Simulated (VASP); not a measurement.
Set up this calculation in VASP 6.6.1, as the native input.

* Task: single point
* Functional: PBE
* Dispersion: D4
* Potentials or basis: VASP PAW PBE potentials, release 64 (C, S, H)
* Cutoff: 400 eV
* k mesh: 1 × 1 × 1
* Occupations: gaussian, width 0.01 eV
* Spin: no spin polarisation
* Further INCAR settings: ALGO = Normal; EDIFF = 1e-06; NBANDS = 23; ISYM = 0

The structure of C4SH4 lies in POSCAR:

```
H4C4S                                   
1.0
   14.6568420615      0.0000000000      0.0000000000
    0.0000000000     15.1568420615      0.0000000000
    0.0000000000      0.0000000000     15.6568420615
  C               S               H             
     4     1     4
Selective dynamics
Direct
     0.5057938058999980    0.5069026910000005    0.5631214570000012   F   F   F
     0.4586770676254857    0.4510265589835574    0.5049505989263923   T   T   T
     0.4733365633051830    0.4743542444996555    0.4211234438815576   T   T   T
     0.5552553432598213    0.5714943980724055    0.5224175767441773   T   T   T
     0.5442514744483123    0.5640146517398367    0.4136095108973717   T   T   T
     0.5033387435848701    0.4997669342981055    0.6323567003403293   T   T   T
     0.4157047396401132    0.3958463685851026    0.5241017872773449   T   T   T
     0.4463569842203433    0.4437739722744350    0.3636844048469060   T   T   T
     0.5973254357549036    0.6227872390220651    0.5506576808914280   T   T   T
```

These files were run (other wordings do the same):

INCAR

```
ALGO = Normal
EDIFF = 1E-6
ENCUT = 400
GGA = PE
ISIF = 2
ISMEAR = 0
ISYM = 0
IVDW = 13
LASPH = True
LCHARG = False
LREAL = False
LWAVE = False
NBANDS = 23
NELM = 80
PREC = Accurate
SIGMA = 0.01
```

KPOINTS

```
k-points
0
Gamma
  1 1 1
```

Potentials or basis: VASP PAW PBE potentials, release 64 (C, S, H).

Command:

```console
$ cat potpaw_PBE.64/C/POTCAR potpaw_PBE.64/S/POTCAR potpaw_PBE.64/H/POTCAR > POTCAR
$ mpirun -np 4 vasp_gam > vasp.out
```

Results of the run:

```json
{
  "Largest force": "0.050 eV/Å",
  "Gap between the frontier levels": "4.49 eV",
  "Dispersion energy per atom": "-0.026 eV"
}
```

Wall time 79 s on 4 MPI ranks on Intel(R) Xeon(R) Platinum 8559C (Emerald Rapids), with other jobs on the host, peak memory 0.62 GiB a rank.
